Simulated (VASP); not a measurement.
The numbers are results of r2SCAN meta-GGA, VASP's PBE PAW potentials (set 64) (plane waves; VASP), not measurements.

VASP ran on this input.

**INCAR**
```
SYSTEM = RuCl3
PREC = Accurate; ENCUT = 400; LREAL = .FALSE.
LASPH = .TRUE.
EDIFF = 1E-6; NELM = 100; ALGO = Normal
LMAXMIX = 4; LMIXTAU = .TRUE.
ISMEAR = 1; SIGMA = 0.1
METAGGA = R2SCAN
IBRION = 2; NSW = 60; ISIF = 3
EDIFFG = -0.02
LWAVE = .FALSE.; LCHARG = .FALSE.
```

KPOINTS:
```
Regular mesh
0
G
  5 5 5
0 0 0
```

POSCAR:
```
RuCl3
1.0
  6.1579433459   0.0000000000   0.0000000000
 -3.0789716730   5.3329357807   0.0000000000
  0.0000000000   0.0000000000   5.6733334784
Cl Ru
6 2
Cart
  1.8799717298   0.0000000000   1.4183333696
  0.9399858649   1.6281034010   4.2550001088
 -0.9399858649   1.6281034010   1.4183333696
  4.2779716161   0.0000000000   4.2550001088
  2.1389858080   3.7048323797   1.4183333696
  4.0189575378   3.7048323797   4.2550001088
  6.1579433459   0.0000000000   5.6733334784
  6.1579433459   0.0000000000   2.8366667392
```

POTCAR, in this order: Cl Ru_pv (PBE.64 set). Program: vasp_std.

What VASP printed:

### OSZICAR
```
       N       E                     dE             d eps       ncg     rms          rms(c)
DAV:   1     0.466464602196E+03    0.46646E+03   -0.32783E+04  1476   0.126E+03
DAV:   2    -0.755452512177E+02   -0.54201E+03   -0.52961E+03  1584   0.328E+02
DAV:   3    -0.114197963079E+03   -0.38653E+02   -0.38150E+02  1488   0.876E+01
DAV:   4    -0.114997324460E+03   -0.79936E+00   -0.79782E+00  1430   0.135E+01
DAV:   5    -0.115022910277E+03   -0.25586E-01   -0.25581E-01  1710   0.223E+00    0.307E+01
DAV:   6    -0.100338233722E+03    0.14685E+02   -0.23002E+01  1362   0.350E+01    0.143E+01
DAV:   7    -0.925646219646E+02    0.77736E+01   -0.39807E+00  1340   0.177E+01    0.896E+00
DAV:   8    -0.926029339856E+02   -0.38312E-01   -0.63011E-01  1384   0.460E+00    0.235E+00
DAV:   9    -0.930045871242E+02   -0.40165E+00   -0.44026E-01  1294   0.345E+00    0.127E+00
DAV:  10    -0.930320694965E+02   -0.27482E-01   -0.77298E-02  1312   0.159E+00    0.272E-01
DAV:  11    -0.930516379535E+02   -0.19568E-01   -0.31421E-02  1310   0.102E+00    0.170E-01
DAV:  12    -0.930634104405E+02   -0.11772E-01   -0.79284E-03  1310   0.466E-01    0.914E-02
DAV:  13    -0.930636915908E+02   -0.28115E-03   -0.76716E-04  1322   0.181E-01    0.620E-02
DAV:  14    -0.930639153437E+02   -0.22375E-03   -0.13065E-04  1328   0.700E-02    0.240E-02
DAV:  15    -0.930639133540E+02    0.19897E-05   -0.57773E-05  1362   0.559E-02    0.142E-02
DAV:  16    -0.930639971733E+02   -0.83819E-04   -0.27524E-05  1310   0.410E-02    0.104E-02
DAV:  17    -0.930640134299E+02   -0.16257E-04   -0.71663E-06  1348   0.167E-02    0.846E-03
DAV:  18    -0.930640126766E+02    0.75325E-06   -0.12732E-06   710   0.835E-03
   1 F= -.93064013E+02 E0= -.93062249E+02  d E =-.930640E+02
```

OUTCAR:
```
------------------------ aborting loop because EDIFF is reached ----------------------------------------
  FORCE on cell =-STRESS in cart. coord.  units (eV):
  Direction    XX          YY          ZZ          XY          YZ          ZX
  --------------------------------------------------------------------------------------
  Total        0.1462967      0.1462968     -0.1293807     -0.0000000     -0.0000000     -0.0000000
  in kB        1.2580703      1.2580704     -1.1126021     -0.0000000     -0.0000000     -0.0000000
  external PRESSURE =       0.4678462 kB  Pullay stress =       0.0000000 kB
  volume of cell :      186.31
      direct lattice vectors                 reciprocal lattice vectors
     6.157943346  0.000000000  0.000000000     0.162391881  0.093756989  0.000000000
    -3.078971673  5.332935781  0.000000000     0.000000000  0.187513978  0.000000000
     0.000000000  0.000000000  5.673333478     0.000000000  0.000000000  0.176263215
 POSITION                                       TOTAL-FORCE (eV/Angst)
 -----------------------------------------------------------------------------------
      1.87997      0.00000      1.41833         0.006353      0.000000      0.000000
      0.93999      1.62810      4.25500         0.003176      0.005502      0.000000
     -0.93999      1.62810      1.41833        -0.003176      0.005502     -0.000000
      4.27797      0.00000      4.25500        -0.006353     -0.000000     -0.000000
      2.13899      3.70483      1.41833        -0.003176     -0.005502     -0.000000
     -2.13899      3.70483      4.25500         0.003176     -0.005502      0.000000
      0.00000      0.00000      0.00000         0.000000      0.000000      0.000000
      0.00000      0.00000      2.83667         0.000000      0.000000      0.000000
 -----------------------------------------------------------------------------------
    total drift:                               -0.000000      0.000000      0.000000
  FREE ENERGIE OF THE ION-ELECTRON SYSTEM (eV)
  ---------------------------------------------------
  free  energy   TOTEN  =       -93.0640126766 eV

  energy  without entropy=      -93.0587204573  energy(sigma->0) =      -93.06224860

 reached required accuracy - stopping structural energy minimisation
```
(Selected blocks of OUTCAR.)

The structure comes from a measured RuCl3 entry (P6_3/mcm) of the Crystallography Open Database, whose conditions weren't checked. It was relaxed first. The start is the result of an earlier pass. This is the chain form of RuCl3, not the layered one. The run is without spin polarisation (VASP's default), so magnetic states of Ru weren't tried, and symmetry keeps the Ru atoms evenly spaced along the chains, so pairing of Ru atoms wasn't tested either.
